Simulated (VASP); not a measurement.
Computed with PBEsol GGA, VASP's PBE PAW potentials (set 64) (plane waves; VASP 6.6.1).

VASP ran on this input.

KPOINTS:
```
Automatic mesh
0
Gamma
6 6 5
0 0 0
```

**INCAR**
```
# general
SYSTEM   = BaZnF4
PREC     = Accurate
ENCUT    = 520
LREAL    = F
LASPH    = T

# electronic loop
EDIFF    = 1E-7
NELM     = 100
ALGO     = Normal
LMAXMIX  = 4

# smearing
ISMEAR   = 0
SIGMA    = 0.01

# functional
GGA      = PS

# ions
ISIF     = 2

# output
LWAVE    = F
LCHARG   = F

# other
LCALCPOL = T
DIPOL    = 0.123 0.137 0.151
```

File POSCAR:
```
BaZnF4
1
    2.1061057914    -7.2463704614     0.0000000000
    2.1061057914     7.2463704614     0.0000000000
    0.0000000000     0.0000000000     5.8307629427
Ba Zn F
2 2 8
Direct
  0.8535530647   0.1464469353   0.9707863001
  0.1464469353   0.8535530647   0.4707863001
  0.4119486636   0.5880513364   0.4983234359
  0.5880513364   0.4119486636   0.9983234359
  0.9233726256   0.0766273744   0.5077871744
  0.0766273744   0.9233726256   0.0077871744
  0.4793798092   0.5206201908   0.8024403167
  0.5206201908   0.4793798092   0.3024403167
  0.6949983783   0.3050016217   0.2114760091
  0.3050016217   0.6949983783   0.7114760091
  0.6738328920   0.3261671080   0.7376667639
  0.3261671080   0.6738328920   0.2376667639
```

POTCAR, in this order: Ba_sv Zn F (PBE.64 set). Program: vasp_std.

Output

### OUTCAR
```
 ion  position               nearest neighbor table
   1  0.854  0.146  0.971-  12 2.65  12 2.65  10 2.69  10 2.69   9 2.69   5 2.88  11 2.94   7 2.95
                             7 2.95   6 3.24   5 3.29   3 3.57   3 3.57   3 3.82   3 3.82   4 3.85
   2  0.146  0.854  0.471-  11 2.65  11 2.65   9 2.69   9 2.69  10 2.69   6 2.88  12 2.94   8 2.95
                             8 2.95   5 3.24   6 3.29   4 3.57   4 3.57   4 3.82   4 3.82   3 3.85
   3  0.412  0.588  0.498-   8 1.95  12 1.96  10 1.99   7 2.02   5 2.11   5 2.11   1 3.57   1 3.57
                             1 3.82   1 3.82   2 3.85
   4  0.588  0.412  0.998-   7 1.95  11 1.96   9 1.99   8 2.02   6 2.11   6 2.11   2 3.57   2 3.57
                             2 3.82   2 3.82   1 3.85
   5  0.923  0.077  0.508-   3 2.11   3 2.11   1 2.88   2 3.24   1 3.29
   6  0.077  0.923  0.008-   4 2.11   4 2.11   2 2.88   1 3.24   2 3.29
   7  0.479  0.521  0.802-   4 1.95   3 2.02   1 2.95   1 2.95
   8  0.521  0.479  0.302-   3 1.95   4 2.02   2 2.95   2 2.95
   9  0.695  0.305  0.211-   4 1.99   2 2.69   2 2.69   1 2.69
  10  0.305  0.695  0.711-   3 1.99   1 2.69   1 2.69   2 2.69
  11  0.674  0.326  0.738-   4 1.96   2 2.65   2 2.65   1 2.94
  12  0.326  0.674  0.238-   3 1.96   1 2.65   1 2.65   2 2.94
  LATTYP: Found a base centered orthorhombic cell.
 ALAT       =     4.2122115828
 B/A-ratio  =     3.4406488463
 C/A-ratio  =     1.3842521507
 Subroutine PRICEL returns:
 Original cell was already a primitive cell.
 Subroutine GETGRP returns: Found  4 space group operations
The static configuration has the point symmetry C_1h.
 The point group associated with its full space group is C_2v.
The dynamic configuration has the point symmetry C_1h.
 Subroutine INISYM returns: Found  4 space group operations
 Subroutine IBZKPT returns following result:
 Found     39 irreducible k-points:

 Following reciprocal coordinates:
            Coordinates               Weight
  0.000000  0.000000  0.000000      1.000000
  0.166667 -0.000000  0.000000      4.000000
  0.333333 -0.000000  0.000000      4.000000
  0.500000 -0.000000  0.000000      2.000000
  0.166667  0.166667  0.000000      2.000000
  0.333333  0.166667  0.000000      4.000000
  0.500000  0.166667  0.000000      4.000000
...
```

OSZICAR:
```
       N       E                     dE             d eps       ncg     rms          rms(c)
DAV:   1     0.127010686763E+04    0.12701E+04   -0.49297E+04  4680   0.187E+03
DAV:   2     0.102443307378E+03   -0.11677E+04   -0.11186E+04  5328   0.498E+02
DAV:   3    -0.571507198867E+02   -0.15959E+03   -0.15786E+03  5064   0.200E+02
DAV:   4    -0.647830618205E+02   -0.76323E+01   -0.75950E+01  5876   0.429E+01
DAV:   5    -0.649899018036E+02   -0.20684E+00   -0.20669E+00  7024   0.668E+00    0.179E+01
DAV:   6    -0.599475768895E+02    0.50423E+01   -0.19654E+01  6280   0.422E+01    0.111E+01
DAV:   7    -0.601268484125E+02   -0.17927E+00   -0.41639E+00  5440   0.999E+00    0.713E+00
DAV:   8    -0.601880029171E+02   -0.61155E-01   -0.16764E+00  6952   0.199E+01    0.240E+00
DAV:   9    -0.600877015567E+02    0.10030E+00   -0.34977E-01  7080   0.140E+01    0.833E-01
DAV:  10    -0.600864049019E+02    0.12967E-02   -0.19973E-01  6704   0.602E+00    0.306E-01
DAV:  11    -0.600886744996E+02   -0.22696E-02   -0.36416E-02  5992   0.143E+00    0.191E-01
DAV:  12    -0.600892182332E+02   -0.54373E-03   -0.61534E-03  5920   0.884E-01    0.893E-02
DAV:  13    -0.600891150106E+02    0.10322E-03   -0.15268E-03  6888   0.855E-01    0.304E-02
DAV:  14    -0.600892035574E+02   -0.88547E-04   -0.41070E-04  6704   0.212E-01    0.526E-02
DAV:  15    -0.600891605929E+02    0.42965E-04   -0.32271E-04  6816   0.146E-01    0.119E-02
DAV:  16    -0.600891621030E+02   -0.15101E-05   -0.36461E-05  5612   0.407E-02    0.792E-03
DAV:  17    -0.600891616068E+02    0.49617E-06   -0.91472E-06  6624   0.400E-02    0.344E-03
DAV:  18    -0.600891616619E+02   -0.55112E-07   -0.13711E-06  5660   0.138E-02    0.195E-03
DAV:  19    -0.600891616927E+02   -0.30786E-07   -0.61742E-07  6160   0.641E-03
   1 F= -.60089162E+02 E0= -.60089162E+02  d E =-.155301E-22
```

File OUTCAR:
```
------------------------ aborting loop because EDIFF is reached ----------------------------------------
  FORCE on cell =-STRESS in cart. coord.  units (eV):
  Direction    XX          YY          ZZ          XY          YZ          ZX
  --------------------------------------------------------------------------------------
  Total       -0.0293328      0.6400891      0.4285186      0.0000000      0.0000000      0.0000000
  in kB       -0.2640635      5.7622878      3.8576623      0.0000000      0.0000000      0.0000000
  external PRESSURE =       3.1186289 kB  Pullay stress =       0.0000000 kB
  volume of cell :      177.97
      direct lattice vectors                 reciprocal lattice vectors
     2.106105791 -7.246370461  0.000000000     0.237404978 -0.069000060  0.000000000
     2.106105791  7.246370461  0.000000000     0.237404978  0.069000060  0.000000000
     0.000000000  0.000000000  5.830762943     0.000000000  0.000000000  0.171504143
 POSITION                                       TOTAL-FORCE (eV/Angst)
 -----------------------------------------------------------------------------------
      2.10611     -5.12395      5.66042         0.000000     -0.100541     -0.101810
      2.10611      5.12395      2.74504         0.000000      0.100541     -0.101810
      2.10611      1.27611      2.90561         0.000000      0.073561      0.074890
      2.10611     -1.27611      5.82099         0.000000     -0.073561      0.074890
      2.10611     -6.13583      2.96079         0.000000      0.063948      0.037674
      2.10611      6.13583      0.04541         0.000000     -0.063948      0.037674
      2.10611      0.29884      4.67884         0.000000      0.307381      0.110424
      2.10611     -0.29884      1.76346         0.000000     -0.307381      0.110424
      2.10611     -2.82606      1.23307         0.000000     -0.230912      0.094522
      2.10611      2.82606      4.14845         0.000000      0.230912      0.094522
      2.10611     -2.51932      4.30116         0.000000     -0.140263     -0.215700
      2.10611      2.51932      1.38578         0.000000      0.140263     -0.215700
 -----------------------------------------------------------------------------------
    total drift:                                0.000002     -0.000000     -0.001914
  FREE ENERGIE OF THE ION-ELECTRON SYSTEM (eV)
  ---------------------------------------------------
  free  energy   TOTEN  =       -60.0891616927 eV

  energy  without entropy=      -60.0891616927  energy(sigma->0) =      -60.08916169

            Ionic dipole moment: p[ion]=(    25.27327   -10.14492    -6.37494 ) |e| Angst

 Total electronic dipole moment: p[elc]=(     0.00000     0.00000    -3.85281 ) |e| Angst
```
(Selected blocks of OUTCAR.)

The structure comes from a computed database's BaZnF4 entry (Cmc2_1); how it stands against other phases isn't given here. It was relaxed first.
